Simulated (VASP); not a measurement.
# KSeO3 (Pm-3m) in VASP: notebook, part 2 of 3

VASP 6.6.1. Earlier steps stand in the parts before.

## (3) Single point, r2SCAN

This run uses another cell than the first one, of 11.56 Å³/atom, 1.015 times its volume.

File POSCAR:

```
KSeO3
1.0
    3.8669067348      0.0000000000      0.0000000000
    0.0000000000      3.8669067348      0.0000000000
    0.0000000000      0.0000000000      3.8669067348
K Se O
1 1 3
Direct
    0.0000000000      0.0000000000      0.0000000000
    0.5000000000      0.5000000000      0.5000000000
    0.5000000000      0.5000000000      0.0000000000
    0.0000000000      0.5000000000      0.5000000000
    0.5000000000      0.0000000000      0.5000000000
```

File INCAR.step1:

```
SYSTEM = KSeO3
  PREC = Accurate
  ENCUT = 520
  ISMEAR = -1
  SIGMA = 0.1
  LREAL = .FALSE.
  LASPH = .TRUE.
  NELM = 80
  NBANDS = 24
  GGA = PE
  ALGO = Normal
  EDIFF = 1E-4
  LWAVE = .TRUE.
  LCHARG = .FALSE.
```

File INCAR.step2:

```
SYSTEM = KSeO3
  PREC = Accurate
  ENCUT = 520
  EDIFF = 1E-7
  ISMEAR = -1
  SIGMA = 0.1
  LREAL = .FALSE.
  LASPH = .TRUE.
  NELM = 80
  ALGO = Normal
  ISIF = 2
  LWAVE = .FALSE.
  LCHARG = .FALSE.
  METAGGA = R2SCAN
  LMIXTAU = .TRUE.
  NBANDS = 24
  ISTART = 1
```

File KPOINTS:

```
Automatic mesh
0
G
  11 11 11
  0 0 0
```

Potentials or basis: VASP PAW PBE potentials, release 64 (K_sv, Se, O).

Started as:

```sh
$ cat potpaw_PBE.64/K_sv/POTCAR potpaw_PBE.64/Se/POTCAR potpaw_PBE.64/O/POTCAR > POTCAR
$ cp INCAR.step1 INCAR
$ mpirun -np 1 vasp_std > vasp.out
$ cp INCAR.step2 INCAR
$ mpirun -np 1 vasp_std > vasp.out
```

OUTCAR:

```text
SYSTEM = KSeO3
   PREC = Accurate
   ENCUT = 520
   EDIFF = 1E-7
   ISMEAR = -1
   LREAL = .FALSE.
   LASPH = .TRUE.
   NELM = 80
   ISIF = 2
   METAGGA = R2SCAN
   ISTART = 1

 ion  position               nearest neighbor table
   1  0.000  0.000  0.000-   3 2.73   4 2.73   5 2.73   4 2.73   5 2.73   3 2.73   4 2.73   4 2.73
                             3 2.73   5 2.73   5 2.73   3 2.73
   2  0.500  0.500  0.500-   3 1.93   4 1.93   5 1.93   3 1.93   5 1.93   4 1.93
   3  0.500  0.500  0.000-   2 1.93   2 1.93   1 2.73   1 2.73   1 2.73   1 2.73
   4  0.000  0.500  0.500-   2 1.93   2 1.93   1 2.73   1 2.73   1 2.73   1 2.73
   5  0.500  0.000  0.500-   2 1.93   2 1.93   1 2.73   1 2.73   1 2.73   1 2.73

  LATTYP: Found a simple cubic cell.
 ALAT       =     3.8669067348

  Lattice vectors:

 A1 = (   3.8669067348,   0.0000000000,   0.0000000000)
 A2 = (   0.0000000000,   3.8669067348,   0.0000000000)
 A3 = (   0.0000000000,   0.0000000000,   3.8669067348)

Analysis of symmetry for initial positions (statically):
=====================================================================
 Subroutine PRICEL returns:
 Original cell was already a primitive cell.

 Routine SETGRP: Setting up the symmetry group for a
 simple cubic supercell.

 Subroutine GETGRP returns: Found 48 space group operations
 (whereof 48 operations were pure point group operations)
 out of a pool of 48 trial point group operations.

The static configuration has the point symmetry O_h .

Analysis of symmetry for dynamics (positions and initial velocities):
=====================================================================
 Subroutine PRICEL returns:
 Original cell was already a primitive cell.

 Routine SETGRP: Setting up the symmetry group for a
 simple cubic supercell.

 Subroutine GETGRP returns: Found 48 space group operations
 (whereof 48 operations were pure point group operations)
 out of a pool of 48 trial point group operations.

The dynamic configuration has the point symmetry O_h .

 Subroutine INISYM returns: Found 48 space group operations
 (whereof 48 operations are pure point group operations),
 and found     1 'primitive' translations

----------------------------------------------------------------------------------------

                                     Primitive cell

  volume of cell :      57.8217

  direct lattice vectors                    reciprocal lattice vectors
     3.866906735  0.000000000  0.000000000     0.258604634  0.000000000  0.000000000
     0.000000000  3.866906735  0.000000000     0.000000000  0.258604634  0.000000000
     0.000000000  0.000000000  3.866906735     0.000000000  0.000000000  0.258604634

  length of vectors
     3.866906735  3.866906735  3.866906735     0.258604634  0.258604634  0.258604634

  position of ions in fractional coordinates (direct lattice)
     0.000000000  0.000000000  0.000000000
     0.500000000  0.500000000  0.500000000
     0.500000000  0.500000000  0.000000000
     0.000000000  0.500000000  0.500000000
     0.500000000  0.000000000  0.500000000

  ion indices of the primitive-cell ions
   primitive index   ion index
                 1           1
                 2           2
                 3           3
                 4           4
                 5           5

----------------------------------------------------------------------------------------

 KPOINTS: Automatic mesh

Automatic generation of k-mesh.
 Grid dimensions read from file:
 generate k-points for:   11   11   11

 Generating k-lattice:

  Cartesian coordinates                     Fractional coordinates (reciprocal lattice)
     0.023509512  0.000000000  0.000000000     0.090909091  0.000000000  0.000000000
     0.000000000  0.023509512  0.000000000     0.000000000  0.090909091  0.000000000
     0.000000000  0.000000000  0.023509512     0.000000000  0.000000000  0.090909091

  Length of vectors
     0.023509512  0.023509512  0.023509512

  Shift w.r.t. Gamma in fractional coordinates (k-lattice)
     0.000000000  0.000000000  0.000000000

 Subroutine IBZKPT returns following result:
 ===========================================

 Found     56 irreducible k-points:

 Following reciprocal coordinates:
            Coordinates               Weight
  0.000000  0.000000  0.000000      1.000000
  0.090909  0.000000  0.000000      6.000000
  0.181818  0.000000  0.000000      6.000000
  0.272727  0.000000  0.000000      6.000000
  0.363636  0.000000  0.000000      6.000000
  0.454545  0.000000  0.000000      6.000000
[... 16 lines left out ...]
  0.181818  0.090909  0.090909     24.000000
  0.272727  0.090909  0.090909     24.000000
 [... further k-points ...]
   k-points           NKPTS =     56   k-points in BZ     NKDIM =     56   number of bands    NBANDS=     24
   number of dos      NEDOS =    301   number of ions     NIONS =      5
   total plane-waves  NPLWV =  27000
   dimension x,y,z NGX =    30 NGY =   30 NGZ =   30
   dimension x,y,z NGXF=    60 NGYF=   60 NGZF=   60
   ions per type =               1   1   3
   NGX,Y,Z   is equivalent  to a cutoff of  12.90, 12.90, 12.90 a.u.
   NGXF,Y,Z  is equivalent  to a cutoff of  25.80, 25.80, 25.80 a.u.
 SYSTEM =  KSeO3
   PREC   = accura    normal or accurate (medium, high low for compatibility)
   ISTART =      1    job   : 0-new  1-cont  2-samecut
   ICHARG =      0    charge: 1-file 2-atom 10-const
   ISPIN  =      1    spin polarized calculation?
   LNONCOLLINEAR =      F non collinear calculations
   LSORBIT =      F    spin-orbit coupling
   LASPH  =      T    aspherical Exc in radial PAW
   ENCUT  =  520.0 eV  38.22 Ry    6.18 a.u.   7.19  7.19  7.19*2*pi/ulx,y,z
   NELM   =     80;   NELMIN=  2; NELMDL=  0     # of ELM steps
   EDIFF  = 0.1E-06   stopping-criterion for ELM
   LREAL  =      F    real-space projection
   EDIFFG = 0.1E-05   stopping-criterion for IOM
   NSW    =      0    number of steps for IOM
   IBRION =     -1    ionic relax: 0-MD 1-quasi-New 2-CG
   NFREE  =      0    steps in history (QN), initial steepest desc. (CG)
   ISIF   =      2    stress and relaxation
   ISYM   =      2    0-nonsym 1-usesym 2-fastsym
   POTIM  = 0.5000    time-step for ionic-motion
   TEBEG  =    0.0;   TEEND  =   0.0 temperature during run
   PSTRESS=    0.0 pullay stress
   NELECT =      33.0000    total number of electrons
   NUPDOWN=      -1.0000    fix difference up-down
   EMIN   =  10.00;   EMAX   =-10.00  energy-range for DOS
   EFERMI =   0.00;   METHOD = LEGACY
   ISMEAR =    -1;   SIGMA  =   0.10  broadening in eV -4-tet -1-fermi 0-gaus
   EFERMI_NEDOS =   21; number of points for ismear=-14 and -15
   IALGO  =     38    algorithm
   IMIX   =      4    mixing-type and parameters
     AMIX     =   0.40;   BMIX     =  1.00
     AMIX_MAG =   1.60;   BMIX_MAG =  1.00
  volume/ion in A,a.u.               =      11.56        78.04
  Fermi-wavevector in a.u.,A,eV,Ry     =   1.357946  2.566146 25.089373  1.844017
  Thomas-Fermi vector in A             =   2.484821
   LORBIT       =      0    0 simple, 1 ext, 2 COOP (PROOUT), +10 PAW based schemes
   METAGGA = R2SCAN    functional components
   LHFCALC =     F    Hartree Fock is set to
   AEXX    =    0.0000 exact exchange contribution
   IVDW    =     0    specifies the selected vdW correction
   LEPSILON=     F    determine dielectric tensor
   LRPA    =     F    only Hartree local field effects (RPA)
 non-spin polarized calculation
  energy-cutoff  :      520.00
  volume of cell :       57.82
 maximum number of plane-waves:      1580
 NGX is ok and might be reduce to    30
   NGX = 15   NGY = 15   NGZ = 15

 number of electron      33.0000024 magnetization

 Free energy of the ion-electron system (eV)
  ---------------------------------------------------
  ext. energy  EPLUGINS =         0.00000000
  ---------------------------------------------------
  free energy    TOTEN  =       -42.30526621 eV

  energy without entropy =      -42.27847041  energy(sigma->0) =      -42.29186831

 E-fermi :   2.7532     XC(G=0): -11.6376

 val. band max:        2.7374411451   @ k =   0.4545   0.0909   0.0000
 cond. band min:       2.7832417365   @ k =   0.4545   0.0909   0.0909
 fundamental gap:      0.0458005915
 Fermi energy:         2.7531855333

 k-point     1 :       0.0000    0.0000    0.0000
  band No.  band energies     occupation
      1     -25.4675      2.00000
      2     -19.0999      2.00000
      3     -15.0808      2.00000
      4     -15.0808      2.00000
      5      -8.3996      2.00000
      6      -8.3996      2.00000
[... 637 lines left out ...]
     23      13.2748      0.00000
     24      13.6637      0.00000

 [... further k-points ...]
[... 5 lines left out ...]
  --------------------------------------------------------------------------------------
  -------------------------------------------------------------------------------------
  Total        0.0197629      0.0197629      0.0197629     -0.0000000     -0.0000000     -0.0000000
  in kB        0.5476097      0.5476097      0.5476097     -0.0000000     -0.0000000     -0.0000000
  external PRESSURE =       0.5476097 kB  Pullay stress =       0.0000000 kB

 VOLUME and BASIS-vectors are now :
 -----------------------------------------------------------------------------
  energy-cutoff  :      520.00
  volume of cell :       57.82
      direct lattice vectors                 reciprocal lattice vectors
     3.866906735  0.000000000  0.000000000     0.258604634  0.000000000  0.000000000
     0.000000000  3.866906735  0.000000000     0.000000000  0.258604634  0.000000000
     0.000000000  0.000000000  3.866906735     0.000000000  0.000000000  0.258604634

 POSITION                                       TOTAL-FORCE (eV/Angst)
 -----------------------------------------------------------------------------------
      0.00000      0.00000      0.00000         0.000000      0.000000      0.000000
      1.93345      1.93345      1.93345         0.000000      0.000000      0.000000
      1.93345      1.93345      0.00000         0.000000      0.000000      0.000000
      0.00000      1.93345      1.93345         0.000000      0.000000      0.000000
      1.93345      0.00000      1.93345         0.000000      0.000000      0.000000
 -----------------------------------------------------------------------------------
    total drift:                                0.000000      0.000000     -0.000000

  FREE ENERGIE OF THE ION-ELECTRON SYSTEM (eV)
  ---------------------------------------------------
  free  energy   TOTEN  =       -42.3052662075 eV

  energy  without entropy=      -42.2784704064  energy(sigma->0) =      -42.29186831
```

Run time: 2 min. Hardware: 1 thread of Intel Xeon 6975P-C (Granite Rapids), shared host; peak memory 0.22 GiB.

What came out:

| Item | Value |
| --- | --- |
| Free energy | -42.3053 eV |
| Pressure | 0.1 GPa |

Caveat: the PAW data sets were made with another functional, which shifts forces and pressure a little; an odd number of electrons without spin polarisation forces a metal; a magnetic or distorted state may lie lower.

## (4) Single point, r2SCAN

This run uses another cell than the first one, of 11.56 Å³/atom, 1.015 times its volume.

POSCAR is that of step 3.

File INCAR.step1:

```
PREC     = Accurate       # precision mode
ENCUT    = 520            # plane-wave cutoff, eV
ISMEAR   = -1             # smearing method
SIGMA    = 0.1            # smearing width, eV
LREAL    = F              # projectors in reciprocal space
LASPH    = T              # aspherical terms in the spheres
NELM     = 60             # most SCF steps
NBANDS   = 24             # bands
GGA      = PE             # functional
ALGO     = Normal         # electronic algorithm
EDIFF    = 1E-4           # SCF threshold, eV
LWAVE    = T              # write WAVECAR
LCHARG   = F              # write CHGCAR
```

File INCAR.step2:

```
PREC     = Accurate       # precision mode
ENCUT    = 520            # plane-wave cutoff, eV
EDIFF    = 1E-6           # SCF threshold, eV
ISMEAR   = -1             # smearing method
SIGMA    = 0.1            # smearing width, eV
LREAL    = F              # projectors in reciprocal space
LASPH    = T              # aspherical terms in the spheres
NELM     = 60             # most SCF steps
ALGO     = Normal         # electronic algorithm
ISIF     = 2              # what is computed and relaxed
LWAVE    = F              # write WAVECAR
LCHARG   = T              # write CHGCAR
METAGGA  = R2SCAN         # meta-GGA
LMIXTAU  = T            
LELF     = T              # ELF
LVHAR    = T            
NBANDS   = 24             # bands
ISTART   = 1
```

File KPOINTS:

```
regular mesh
0
Gamma
  11 11 11
```

Potentials or basis: VASP PAW PBE potentials, release 64 (K_sv, Se, O).

Started as:

```sh
$ cat potpaw_PBE.64/K_sv/POTCAR potpaw_PBE.64/Se/POTCAR potpaw_PBE.64/O/POTCAR > POTCAR
$ cp INCAR.step1 INCAR
$ mpirun -np 1 vasp_std > vasp.out
$ cp INCAR.step2 INCAR
$ mpirun -np 1 vasp_std > vasp.out
```

OUTCAR:

```text
PREC = Accurate
   ENCUT = 520
   EDIFF = 1E-6
   ISMEAR = -1
   LREAL = F
   LASPH = T
   NELM = 60
   ISIF = 2
   METAGGA = R2SCAN
   ISTART = 1

 ion  position               nearest neighbor table
   1  0.000  0.000  0.000-   3 2.73   4 2.73   5 2.73   4 2.73   5 2.73   3 2.73   4 2.73   4 2.73
                             3 2.73   5 2.73   5 2.73   3 2.73
   2  0.500  0.500  0.500-   3 1.93   4 1.93   5 1.93   3 1.93   5 1.93   4 1.93
   3  0.500  0.500  0.000-   2 1.93   2 1.93   1 2.73   1 2.73   1 2.73   1 2.73
   4  0.000  0.500  0.500-   2 1.93   2 1.93   1 2.73   1 2.73   1 2.73   1 2.73
   5  0.500  0.000  0.500-   2 1.93   2 1.93   1 2.73   1 2.73   1 2.73   1 2.73

  LATTYP: Found a simple cubic cell.
 ALAT       =     3.8669067348

  Lattice vectors:

 A1 = (   3.8669067348,   0.0000000000,   0.0000000000)
 A2 = (   0.0000000000,   3.8669067348,   0.0000000000)
 A3 = (   0.0000000000,   0.0000000000,   3.8669067348)

Analysis of symmetry for initial positions (statically):
=====================================================================
 Subroutine PRICEL returns:
 Original cell was already a primitive cell.

 Routine SETGRP: Setting up the symmetry group for a
 simple cubic supercell.

 Subroutine GETGRP returns: Found 48 space group operations
 (whereof 48 operations were pure point group operations)
 out of a pool of 48 trial point group operations.

The static configuration has the point symmetry O_h .

Analysis of symmetry for dynamics (positions and initial velocities):
=====================================================================
 Subroutine PRICEL returns:
 Original cell was already a primitive cell.

 Routine SETGRP: Setting up the symmetry group for a
 simple cubic supercell.

 Subroutine GETGRP returns: Found 48 space group operations
 (whereof 48 operations were pure point group operations)
 out of a pool of 48 trial point group operations.

[... 119 lines left out ...]
   EMIN   =  10.00;   EMAX   =-10.00  energy-range for DOS
   EFERMI =   0.00;   METHOD = LEGACY
   ISMEAR =    -1;   SIGMA  =   0.10  broadening in eV -4-tet -1-fermi 0-gaus
   EFERMI_NEDOS =   21; number of points for ismear=-14 and -15
   IALGO  =     38    algorithm
   IMIX   =      4    mixing-type and parameters
     AMIX     =   0.40;   BMIX     =  1.00
     AMIX_MAG =   1.60;   BMIX_MAG =  1.00
  volume/ion in A,a.u.               =      11.56        78.04
  Fermi-wavevector in a.u.,A,eV,Ry     =   1.357946  2.566146 25.089373  1.844017
  Thomas-Fermi vector in A             =   2.484821
   LORBIT       =      0    0 simple, 1 ext, 2 COOP (PROOUT), +10 PAW based schemes
   METAGGA = R2SCAN    functional components
   LHFCALC =     F    Hartree Fock is set to
   AEXX    =    0.0000 exact exchange contribution
   IVDW    =     0    specifies the selected vdW correction
   LEPSILON=     F    determine dielectric tensor
   LRPA    =     F    only Hartree local field effects (RPA)
 non-spin polarized calculation
  energy-cutoff  :      520.00
  volume of cell :       57.82
 maximum number of plane-waves:      1580
 NGX is ok and might be reduce to    30
   NGX = 15   NGY = 15   NGZ = 15

 number of electron      33.0000024 magnetization

 Free energy of the ion-electron system (eV)
  ---------------------------------------------------
  ext. energy  EPLUGINS =         0.00000000
  ---------------------------------------------------
  free energy    TOTEN  =       -42.30526607 eV

  energy without entropy =      -42.27846819  energy(sigma->0) =      -42.29186713

 E-fermi :   2.7532     XC(G=0): -11.6375

 val. band max:        2.7374504687   @ k =   0.4545   0.0909   0.0000
 cond. band min:       2.7832535718   @ k =   0.4545   0.0909   0.0909
 fundamental gap:      0.0458031031
 Fermi energy:         2.7532262778

 k-point     1 :       0.0000    0.0000    0.0000
  band No.  band energies     occupation
      1     -25.4676      2.00000
      2     -19.0997      2.00000
      3     -15.0808      2.00000
      4     -15.0808      2.00000
      5      -8.3996      2.00000
      6      -8.3996      2.00000
[... 637 lines left out ...]
     23      13.2746      0.00000
     24      13.6636      0.00000

 [... further k-points ...]
[... 5 lines left out ...]
  --------------------------------------------------------------------------------------
  -------------------------------------------------------------------------------------
  Total        0.0208045      0.0208045      0.0208045      0.0000000      0.0000000     -0.0000000
  in kB        0.5764703      0.5764703      0.5764703      0.0000000      0.0000000     -0.0000000
  external PRESSURE =       0.5764703 kB  Pullay stress =       0.0000000 kB

 VOLUME and BASIS-vectors are now :
 -----------------------------------------------------------------------------
  energy-cutoff  :      520.00
  volume of cell :       57.82
      direct lattice vectors                 reciprocal lattice vectors
     3.866906735  0.000000000  0.000000000     0.258604634  0.000000000  0.000000000
     0.000000000  3.866906735  0.000000000     0.000000000  0.258604634  0.000000000
     0.000000000  0.000000000  3.866906735     0.000000000  0.000000000  0.258604634

 POSITION                                       TOTAL-FORCE (eV/Angst)
 -----------------------------------------------------------------------------------
      0.00000      0.00000      0.00000         0.000000      0.000000      0.000000
      1.93345      1.93345      1.93345         0.000000      0.000000      0.000000
      1.93345      1.93345      0.00000         0.000000      0.000000      0.000000
      0.00000      1.93345      1.93345         0.000000      0.000000      0.000000
      1.93345      0.00000      1.93345         0.000000      0.000000      0.000000
 -----------------------------------------------------------------------------------
    total drift:                                0.000000      0.000000     -0.000000

  FREE ENERGIE OF THE ION-ELECTRON SYSTEM (eV)
  ---------------------------------------------------
  free  energy   TOTEN  =       -42.3052660658 eV

  energy  without entropy=      -42.2784681893  energy(sigma->0) =      -42.29186713
```

OSZICAR.step1:

```text
N       E                     dE             d eps       ncg     rms          rms(c)
DAV:   1     0.222525902322E+03    0.22253E+03   -0.17436E+04  2688   0.134E+03
DAV:   2    -0.165790861986E+02   -0.23910E+03   -0.22789E+03  3552   0.331E+02
DAV:   3    -0.278972475759E+02   -0.11318E+02   -0.11207E+02  3560   0.679E+01
DAV:   4    -0.282210505072E+02   -0.32380E+00   -0.32361E+00  4000   0.991E+00
DAV:   5    -0.282234777209E+02   -0.24272E-02   -0.24271E-02  3416   0.867E-01    0.171E+01
DAV:   6    -0.231102971880E+02    0.51132E+01   -0.14615E+01  2784   0.250E+01    0.884E+00
DAV:   7    -0.230176971107E+02    0.92600E-01   -0.10030E+00  3600   0.647E+00    0.645E+00
DAV:   8    -0.229866216712E+02    0.31075E-01   -0.28535E-01  3400   0.367E+00    0.124E+00
DAV:   9    -0.229791577809E+02    0.74639E-02   -0.47116E-02  3432   0.148E+00    0.923E-01
DAV:  10    -0.229790502416E+02    0.10754E-03   -0.25018E-03  3552   0.410E-01    0.180E-01
DAV:  11    -0.229789215376E+02    0.12870E-03   -0.46615E-04  3336   0.160E-01    0.340E-02
DAV:  12    -0.229789372226E+02   -0.15685E-04   -0.42188E-05  2056   0.520E-02
   1 F= -.22978937E+02 E0= -.22956166E+02  d E =-.455424E-01
```

It took 1.9 min on 1 thread of Intel Xeon 6975P-C (Granite Rapids), shared host; peak memory 0.22 GiB.

What came out:

* Free energy: -42.3053 eV
* Pressure: 0.1 GPa

Caveat: the PAW data sets were made with another functional, which shifts forces and pressure a little; an odd number of electrons without spin polarisation forces a metal; a magnetic or distorted state may lie lower.

(Part 2 of 3 ends here.)
